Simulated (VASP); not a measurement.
Given:

```
CELL_PARAMETERS angstrom
      0.00000     2.29784     2.29784
      2.29784     0.00000     2.29784
      2.29784     2.29784     0.00000
ATOMIC_POSITIONS crystal
  Zr 0.95648 0.95648 0.04352
  N  0.50000 0.50000 0.50000
```

Computed with PBE GGA, VASP's PBE PAW potentials (set 64) (plane waves; VASP 6.6.1). Numerical set-up: 600 eV cut-off, 12×12×12 Γ-centred mesh, first-order Methfessel-Paxton smearing of 0.10 eV, potentials Zr_sv N.

Q: Give the force on each atom (eV/Å).

A: 
| atom | Fx | Fy | Fz |
|---|---|---|---|
| Zr1 | 0.000 | 0.000 | 2.136 |
| N2 | 0.000 | 0.000 | -2.136 |

Q: Give the stress tensor in GPa (positive for a compressed cell).

A: 
```
 0.33   0.00   0.00
 0.00   0.33   0.00
 0.00   0.00  13.04
```
The pressure is its mean diagonal, 4.57 GPa.

The compound is ZrN in the rock salt structure. This cell was strained or had an atom moved on purpose. The electron count is odd and the run is not spin-polarised, which forces a metal.
